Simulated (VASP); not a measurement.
# Be2Sn: band edges, masses and strain

Wanted: where the band edges of Be2Sn lie, how heavy the carriers are and how strain moves the gap. The cell is generated by rule, not measured, and may not be a known phase.

Calculated with VASP 6.6.1; PBEsol; plane waves and PAW (Sn_d, Be), in the first sound run; inputs show where later runs differ.

The structure was built from a prototype and need not be the compound's stable phase.

## (1) The structure

The structure is cubic, space group Fm-3m (No. 225). The conventional cell has a = 5.661 Å, b = 5.661 Å, c = 5.661 Å, α = 90.00°, β = 90.00°, γ = 90.00°. Nearest to Sn lie 8 Be at 2.45 Å. Nearest to Be lie 4 Sn at 2.45 Å. Farther neighbours are not listed.

## (2) Relaxation of the atoms

The cell is kept as given; the atoms are relaxed first, so that no residual force shifts the band edges.

File INCAR:

```
SYSTEM = Be2Sn
PREC = Accurate
ENCUT = 400
EDIFF = 1E-06
NELM = 100
ISMEAR = 0
SIGMA = 0.02
LREAL = .FALSE.
ALGO = Normal
GGA = PS
NBANDS = 15
LORBIT = 11
LWAVE = .FALSE.
LCHARG = .FALSE.
KPAR = 4
IBRION = 2
NSW = 40
ISIF = 2
EDIFFG = -0.005
```

File POSCAR:

```
Be2Sn
1.0
    0.0000000000      2.8306300000      2.8306300000
    2.8306300000      0.0000000000      2.8306300000
    2.8306300000      2.8306300000      0.0000000000
Sn Be
1 2
Direct
    0.0000000000      0.0000000000      0.0000000000
    0.2500000000      0.2500000000      0.2500000000
    0.7500000000      0.7500000000      0.7500000000
```

File KPOINTS:

```
Automatic mesh
0
Gamma
8 8 8
0 0 0
```

Potentials, in the order of the species: Sn_d and Be (PBE family, release 64).

On the command line:

```bash
$ mpirun -np 4 vasp_std
```

Log:

```text
[banner, memory and clock lines left out]
running    4 mpi-ranks, on    1 nodes
 distrk:  each k-point on    1 cores,    4 groups
 distr:  one band on    1 cores,    1 groups

 POSCAR found type information on POSCAR SnBe
 POSCAR found :  2 types and       3 ions
|                                                                             |
|               ----> ADVICE to this user running VASP <----                  |
|                                                                             |
|     You enforced a specific xc type in the INCAR file but a different       |
|     [... a line on the potential file left out ...]
|     I HOPE YOU KNOW WHAT YOU ARE DOING!                                     |
|                                                                             |

 LDA part: xc-table for (Slater+PW92), standard interpolation
 POSCAR, INCAR and KPOINTS ok, starting setup
 FFT: planning ... GRIDC
 FFT: planning ... GRID_SOFT
 FFT: planning ... GRID
 WAVECAR not read
 entering main loop
       N       E                     dE             d eps       ncg     rms          rms(c)
DAV:   1     0.925335003674E+02    0.92534E+02   -0.76809E+03   870   0.129E+03
DAV:   2    -0.384571299248E+01   -0.96379E+02   -0.93921E+02   961   0.318E+02
DAV:   3    -0.106708073617E+02   -0.68251E+01   -0.68046E+01  1157   0.792E+01
DAV:   4    -0.108190473492E+02   -0.14824E+00   -0.14822E+00  1017   0.133E+01
DAV:   5    -0.108244163569E+02   -0.53690E-02   -0.53688E-02  1199   0.235E+00    0.401E+00
DAV:   6    -0.107244843118E+02    0.99932E-01   -0.68972E-02  1094   0.437E+00    0.219E+00
DAV:   7    -0.106827862546E+02    0.41698E-01   -0.44407E-02  1367   0.315E+00    0.222E-01
DAV:   8    -0.106815565453E+02    0.12297E-02   -0.41415E-03  1066   0.853E-01    0.657E-02
DAV:   9    -0.106816523257E+02   -0.95780E-04   -0.13163E-04  1073   0.966E-02    0.186E-02
DAV:  10    -0.106816619655E+02   -0.96397E-05   -0.12790E-05  1105   0.279E-02    0.399E-03
DAV:  11    -0.106816625225E+02   -0.55700E-06   -0.11279E-06  1021   0.820E-03
   1 F= -.10681663E+02 E0= -.10681452E+02  d E =-.106817E+02
 curvature:   0.00 expect dE= 0.000E+00 dE for cont linesearch  0.000E+00
 trial: gam= 0.00000 g(F)=  0.605E-46 g(S)=  0.000E+00 ort = 0.000E+00 (trialstep = 0.100E+01)
 search vector abs. value=  0.100E-09
 reached required accuracy - stopping structural energy minimisation
```

The job ended after 2.8 s (4 MPI ranks of AMD EPYC 9R45, shared host; peak memory 0.51 GiB; 9.1 s of CPU time).

The logs omit lines about the potential files and the build; timing stands in the text.

From OUTCAR (step 2):

```text
ion  position               nearest neighbor table
   1  0.000  0.000  0.000-   3 2.45   3 2.45   3 2.45   2 2.45   3 2.45   2 2.45   2 2.45   2 2.45

  LATTYP: Found a face centered cubic cell.
 ALAT       =     5.6612600000

 Subroutine GETGRP returns: Found 48 space group operations
 (whereof 48 operations were pure point group operations)

The static configuration has the point symmetry O_h .

 Found     29 irreducible k-points:

   k-points           NKPTS =     29   k-points in BZ     NKDIM =     29   number of bands    NBANDS=     15

   dimension x,y,z NGX =    28 NGY =   28 NGZ =   28
   dimension x,y,z NGXF=    56 NGYF=   56 NGZF=   56

   ENCUT  =  400.0 eV  29.40 Ry    5.42 a.u.   6.53  6.53  6.53*2*pi/ulx,y,z

   NELECT =      18.0000    total number of electrons

 k-points in reciprocal lattice and weights: Automatic mesh
   0.00000000  0.00000000  0.00000000       0.002
   0.12500000  0.00000000  0.00000000       0.016
   0.25000000  0.00000000  0.00000000       0.016
   0.37500000  0.00000000  0.00000000       0.016
   0.50000000  0.00000000  0.00000000       0.008
   0.12500000  0.12500000  0.00000000       0.012
   0.25000000  0.12500000  0.00000000       0.047
   0.37500000  0.12500000  0.00000000       0.047
   0.50000000  0.12500000  0.00000000       0.047
[...]
-0.37500000  0.50000000  0.12500000       0.023
  -0.25000000  0.50000000  0.25000000       0.012

 average (electrostatic) potential at core
       1 -99.3481       2 -33.6442       3 -33.6442

 E-fermi :   7.6389

 k-point     1 :       0.0000    0.0000    0.0000
  band No.  band energies     occupation
    ...
      2     -14.0718      2.00000
      3     -14.0718      2.00000
      4     -13.9600      2.00000
      5     -13.9600      2.00000
      6      -4.1866      2.00000
      7       8.3695      0.00000
      8       8.3695      0.00000
      9       8.3695      0.00000
     10       8.6734      0.00000
     11       8.6734      0.00000
    ...

 k-point     2 :       0.1250    0.0000    0.0000
  band No.  band energies     occupation
    ...
      5     -13.9599      2.00000
      6      -3.9956      2.00000
      7       6.0722      2.00000
      8       7.5385      2.00000
      9       7.5385      2.00000
     10       9.4695      0.00000
     11       9.4695      0.00000
     12       9.7803      0.00000
     13      12.1287      0.00000
     14      12.7999      0.00000
    ...

 k-point     3 :       0.2500    0.0000    0.0000
  band No.  band energies     occupation
    ...
      5     -13.9588      2.00000
      6      -3.4327      2.00000
      7       3.6013      2.00000
      8       6.8158      2.00000
      9       6.8158      2.00000
     10       9.6339      0.00000
     11       9.6339      0.00000
     12       9.8876      0.00000
     13      12.1069      0.00000
     14      13.4228      0.00000
    ...

  Total        1.2454856      1.2454856      1.2454856      0.0000000      0.0000000     -0.0000000
  in kB       43.9916212     43.9916212     43.9916212      0.0000000      0.0000000     -0.0000000
  external PRESSURE =      43.9916212 kB  Pullay stress =       0.0000000 kB

  energy-cutoff  :      400.00
  volume of cell :       45.36
      direct lattice vectors                 reciprocal lattice vectors
     0.000000000  2.830630000  2.830630000    -0.176639123  0.176639123  0.176639123
     2.830630000  0.000000000  2.830630000     0.176639123 -0.176639123  0.176639123
     2.830630000  2.830630000  0.000000000     0.176639123  0.176639123 -0.176639123

 POSITION                                       TOTAL-FORCE (eV/Angst)
 -----------------------------------------------------------------------------------
      0.00000      0.00000      0.00000        -0.000000      0.000000     -0.000000
      1.41532      1.41532      1.41532         0.000000      0.000000      0.000000
      4.24595      4.24595      4.24595        -0.000000     -0.000000     -0.000000
 -----------------------------------------------------------------------------------
    total drift:                               -0.000000     -0.000000      0.000000

  FREE ENERGIE OF THE ION-ELECTRON SYSTEM (eV)
  ---------------------------------------------------
  free  energy   TOTEN  =       -10.6816625225 eV

  energy  without entropy=      -10.6812412022  energy(sigma->0) =      -10.68145186

 reached required accuracy - stopping structural energy minimisation

 total charge
# of ion       s       p       d       tot
------------------------------------------
    1        1.098   1.665   9.980  12.742
    2        0.369   0.563   0.000   0.932
    3        0.369   0.563   0.000   0.932
--------------------------------------------------
tot          1.836   2.790   9.980  14.606

[... 3 further parts left out ...]
```

The PAW data sets were made with PBE, which is usual practice but a small mismatch for other functionals. The run keeps the 48 symmetry operations of its start, so it cannot find a distortion of lower symmetry.

The forces vanish from the start, and no atom moves.

Numbers from this step:

- SCF cycles: 11
- electrons: 18
- bands: 15
- irreducible k-points: 29
- symmetry operations: 48
- free energy (TOTEN): -10.68 eV
- energy at zero smearing: -10.68 eV
- Fermi energy: 7.639 eV
- pressure: 4.399 GPa
- metallic: yes

## (3) Bands on a dense mesh

A dense even mesh and a path are solved together, since either alone can miss a band edge.

Changes to INCAR since step 2:

```diff
@@ -10,3 +10,3 @@
 GGA = PS
-NBANDS = 15
+NBANDS = 22
 LORBIT = 11
@@ -15,5 +15,2 @@
 KPAR = 4
-IBRION = 2
-NSW = 40
 ISIF = 2
-EDIFFG = -0.005
```

POSCAR is that of step 2.

File KPOINTS:

```
Automatic mesh
0
Gamma
12 12 12
0 0 0
```

File KPOINTS_OPT:

```
Line mode
24
Line-mode
Reciprocal
  0.00000000   0.00000000   0.00000000 GAMMA
  0.50000000   0.00000000   0.50000000 X

  0.50000000   0.00000000   0.50000000 X
  0.50000000   0.25000000   0.75000000 W

  0.50000000   0.25000000   0.75000000 W
  0.37500000   0.37500000   0.75000000 K

  0.37500000   0.37500000   0.75000000 K
  0.00000000   0.00000000   0.00000000 GAMMA

  0.00000000   0.00000000   0.00000000 GAMMA
  0.50000000   0.50000000   0.50000000 L

  0.50000000   0.50000000   0.50000000 L
  0.62500000   0.25000000   0.62500000 U

  0.62500000   0.25000000   0.62500000 U
  0.50000000   0.25000000   0.75000000 W

  0.50000000   0.25000000   0.75000000 W
  0.50000000   0.50000000   0.50000000 L

  0.50000000   0.50000000   0.50000000 L
  0.37500000   0.37500000   0.75000000 K

  0.62500000   0.25000000   0.62500000 U
  0.50000000   0.00000000   0.50000000 X
```

On the command line:

```bash
$ mpirun -np 4 vasp_std
```

Log:

```text
[banner, memory and clock lines left out]
running    4 mpi-ranks, on    1 nodes
 distrk:  each k-point on    1 cores,    4 groups
 distr:  one band on    1 cores,    1 groups

 POSCAR found type information on POSCAR SnBe
 POSCAR found :  2 types and       3 ions
 [... a notice as in an earlier step ...]

 LDA part: xc-table for (Slater+PW92), standard interpolation
 POSCAR, INCAR and KPOINTS ok, starting setup
 FFT: planning ... GRIDC
 FFT: planning ... GRID_SOFT
 FFT: planning ... GRID
 WAVECAR not read
 entering main loop
       N       E                     dE             d eps       ncg     rms          rms(c)
DAV:   1     0.116881861965E+03    0.11688E+03   -0.66821E+03  3496   0.876E+02
DAV:   2     0.205698077029E+01   -0.11482E+03   -0.10799E+03  3414   0.296E+02
DAV:   3    -0.104846550924E+02   -0.12542E+02   -0.12422E+02  3910   0.721E+01
DAV:   4    -0.108180805665E+02   -0.33343E+00   -0.33328E+00  3654   0.127E+01
DAV:   5    -0.108261496899E+02   -0.80691E-02   -0.80689E-02  4082   0.202E+00    0.401E+00
DAV:   6    -0.107258637460E+02    0.10029E+00   -0.53342E-02  4338   0.303E+00    0.220E+00
DAV:   7    -0.106842436649E+02    0.41620E-01   -0.33956E-02  4824   0.213E+00    0.220E-01
DAV:   8    -0.106829957876E+02    0.12479E-02   -0.35897E-03  4142   0.600E-01    0.775E-02
DAV:   9    -0.106831011600E+02   -0.10537E-03   -0.17077E-04  3636   0.740E-02    0.100E-02
DAV:  10    -0.106831082367E+02   -0.70767E-05   -0.67964E-06  3782   0.161E-02    0.517E-03
DAV:  11    -0.106831089751E+02   -0.73843E-06   -0.96420E-07  3422   0.429E-03
   1 F= -.10683109E+02 E0= -.10683079E+02  d E =-.602271E-04
 Start KPOINTS_OPT (optional k-point list driver)
k-point batch [1-72\240]
       N       E                     dE             ncg
DAV:   1     0.286110253154E+03   -0.34254E+05     3456
DAV:   2    -0.790285657267E+04   -0.81890E+04     3324
DAV:   3    -0.878958174397E+04   -0.88673E+03     3960
DAV:   4    -0.881245197408E+04   -0.22870E+02     3854
DAV:   5    -0.881300165257E+04   -0.54968E+00     4054
DAV:   6    -0.881301862412E+04   -0.16972E-01     4122
DAV:   7    -0.881301932597E+04   -0.70184E-03     4392
DAV:   8    -0.881301933625E+04   -0.10287E-04     3190
DAV:   9    -0.881301933684E+04   -0.58198E-06     2558
[...]
k-point batch [217-240\240]
       N       E                     dE             ncg
DAV:   1     0.255260780532E+05   -0.13863E+05     1178
DAV:   2     0.227621545183E+05   -0.27639E+04     1120
DAV:   3     0.224746530840E+05   -0.28750E+03     1346
DAV:   4     0.224675504778E+05   -0.71026E+01     1304
DAV:   5     0.224673776409E+05   -0.17284E+00     1276
DAV:   6     0.224673700892E+05   -0.75517E-02     1380
DAV:   7     0.224673697137E+05   -0.37555E-03     1478
DAV:   8     0.224673697074E+05   -0.62704E-05     1106
DAV:   9     0.224673697073E+05   -0.89392E-07      830
```

It took 20 s on 4 MPI ranks; peak memory 0.74 GiB.

OUTCAR, selected parts (step 3):

```text
The static configuration has the point symmetry O_h .

 Found     72 irreducible k-points:

   k-points           NKPTS =     72   k-points in BZ     NKDIM =     72   number of bands    NBANDS=     22

   NELECT =      18.0000    total number of electrons

 E-fermi :   7.6309

 k-point     1 :       0.0000    0.0000    0.0000
  band No.  band energies     occupation
    ...
      2     -14.0761      2.00000
      3     -14.0761      2.00000
      4     -13.9645      2.00000
      5     -13.9645      2.00000
      6      -4.1874      2.00000
      7       8.3704      0.00000
      8       8.3704      0.00000
      9       8.3704      0.00000
     10       8.6721      0.00000
     11       8.6721      0.00000
    ...

 k-point     2 :       0.0833    0.0000    0.0000
  band No.  band energies     occupation
    ...
      3     -14.0741      2.00000
      4     -13.9645      2.00000
      5     -13.9645      2.00000
      6      -4.1023      2.00000
      7       6.9250      2.00000
      8       7.8358      0.00000
      9       7.8358      0.00000
     10       9.2062      0.00000
     11       9.2062      0.00000
     12       9.5601      0.00000
    ...

  Total        1.2826131      1.2826131      1.2826131     -0.0000000     -0.0000000     -0.0000000
  in kB       45.3029974     45.3029974     45.3029974     -0.0000000     -0.0000000     -0.0000000
  external PRESSURE =      45.3029974 kB  Pullay stress =       0.0000000 kB

 POSITION                                       TOTAL-FORCE (eV/Angst)
 -----------------------------------------------------------------------------------
      0.00000      0.00000      0.00000        -0.000000     -0.000000      0.000000
      1.41532      1.41532      1.41532        -0.000000     -0.000000     -0.000000
      4.24595      4.24595      4.24595         0.000000      0.000000      0.000000
 -----------------------------------------------------------------------------------
    total drift:                               -0.000000     -0.000000      0.000000

  FREE ENERGIE OF THE ION-ELECTRON SYSTEM (eV)
  ---------------------------------------------------
  free  energy   TOTEN  =       -10.6831089751 eV

  energy  without entropy=      -10.6830487481  energy(sigma->0) =      -10.68307886

 total charge
# of ion       s       p       d       tot
------------------------------------------
    1        1.098   1.662   9.981  12.741
    2        0.372   0.560   0.000   0.933
    3        0.372   0.560   0.000   0.933
--------------------------------------------------
tot          1.843   2.783   9.981  14.607

[... 6 parts as in an earlier step ...]

[... 6 further parts left out ...]
```

Numbers from this step:

```yaml
bands: 22
irreducible_k_points: 72
fermi_energy: 7.631 eV
pressure: 4.530 GPa
```

The electronic bands at the labelled points (eV, zero at the Fermi level; # counts the bands kept):

| point | #1 | #2 | #3 | #4 | #5 | #6 | #7 | #8 |
| --- | --- | --- | --- | --- | --- | --- | --- | --- |
| Γ | -11.82 | 0.74 | 0.74 | 0.74 | 1.04 | 1.04 | 1.04 | 4.15 |
| 0.52 of the way | -10.72 | -2.91 | -2.67 | -2.67 | 0.04 | 1.79 | 4.93 | 4.93 |
| X | -8.63 | -6.46 | -3.82 | -3.82 | -0.34 | 0.50 | 7.05 | 7.05 |
| 0.48 of the way | -8.56 | -6.24 | -4.44 | -4.28 | 0.64 | 1.66 | 5.50 | 7.16 |
| W | -8.48 | -5.51 | -5.51 | -4.72 | 2.88 | 2.88 | 4.36 | 4.71 |
| 0.48 of the way | -8.56 | -5.84 | -5.44 | -4.04 | 1.39 | 3.61 | 4.08 | 6.22 |
| K | -8.63 | -5.96 | -5.54 | -3.25 | 0.33 | 3.40 | 5.02 | 6.25 |
| 0.48 of the way | -10.60 | -4.18 | -3.56 | -0.79 | 1.88 | 1.93 | 4.10 | 4.71 |
| Γ | -11.82 | 0.74 | 0.74 | 0.74 | 1.04 | 1.04 | 1.04 | 4.15 |
| 0.48 of the way | -11.13 | -3.83 | -0.76 | -0.76 | 2.03 | 2.03 | 2.26 | 4.50 |
| L | -9.56 | -7.15 | -1.39 | -1.39 | 1.44 | 1.44 | 2.17 | 4.15 |
| 0.48 of the way | -9.27 | -6.80 | -3.42 | -2.27 | 0.97 | 2.86 | 3.96 | 5.55 |
| U | -8.63 | -5.96 | -5.54 | -3.25 | 0.33 | 3.40 | 5.02 | 6.25 |
| 0.52 of the way | -8.56 | -5.84 | -5.44 | -4.04 | 1.39 | 3.61 | 4.08 | 6.22 |
| W | -8.48 | -5.51 | -5.51 | -4.72 | 2.88 | 2.88 | 4.36 | 4.71 |
| 0.48 of the way | -9.11 | -6.60 | -3.91 | -2.98 | 1.91 | 2.14 | 4.98 | 6.04 |
| L | -9.56 | -7.15 | -1.39 | -1.39 | 1.44 | 1.44 | 2.17 | 4.15 |
| 0.48 of the way | -9.27 | -6.80 | -3.42 | -2.27 | 0.97 | 2.86 | 3.96 | 5.55 |
| K | -8.63 | -5.96 | -5.54 | -3.25 | 0.33 | 3.40 | 5.02 | 6.25 |
| jump to U | -8.63 | -5.96 | -5.54 | -3.25 | 0.33 | 3.40 | 5.02 | 6.25 |
| 0.48 of the way | -8.60 | -6.33 | -4.58 | -3.66 | 0.00 | 1.40 | 6.27 | 6.80 |
| X | -8.63 | -6.46 | -3.82 | -3.82 | -0.34 | 0.50 | 7.05 | 7.05 |

Of the projections kept (Sn, Be), the largest for each band there; the rest of the weight can lie on other orbitals:

| point | #1 | #2 | #3 | #4 | #5 | #6 | #7 | #8 |
| --- | --- | --- | --- | --- | --- | --- | --- | --- |
| Γ | Sn 0.68 | Be 0.76 | Be 0.76 | Be 0.76 | Sn 0.84 | Sn 0.84 | Sn 0.84 | Be 1.00 |
| X | Sn 0.82 | Be 0.53 | Sn 0.54 | Sn 0.54 | Be 0.77 | Sn 0.75 | Be 0.85 | Be 0.85 |
| W | Sn 0.84 | Be 0.52 | Be 0.52 | Sn 0.52 | Be 0.77 | Be 0.77 | Sn 0.51 | Sn 0.99 |
| K | Sn 0.82 | Be 0.52 | Sn 0.50 | Sn 0.55 | Be 0.68 | Sn 0.50 | Be 0.82 | Be 0.81 |
| Γ | Sn 0.68 | Be 0.76 | Be 0.76 | Be 0.76 | Sn 0.84 | Sn 0.84 | Sn 0.84 | Be 1.00 |
| L | Sn 0.77 | Be 0.52 | Sn 0.62 | Sn 0.62 | Be 0.74 | Be 0.74 | Be 0.55 | Be 0.99 |

At 4.5 GPa the cell is away from the equilibrium volume of this level: left free, it would expand.

(Part 1 of 3 ends here.)

[Lines on the potential files, build, host, timing and source positions are cut from VASP's logs without a mark.]

[Logs are printed without paths, hosts, clocks, repeated set-up lines and the standing remarks that a program may print on its own settings, such as how far it seeks lower states.]

[Hosts, paths, dates, database ids (printed as entryN), source tags and the programs' standing remarks are cut or masked in the printed files.]

[In band tables of VASP the shares of atoms and orbitals are scaled to a sum of 1 inside the atoms' spheres.]
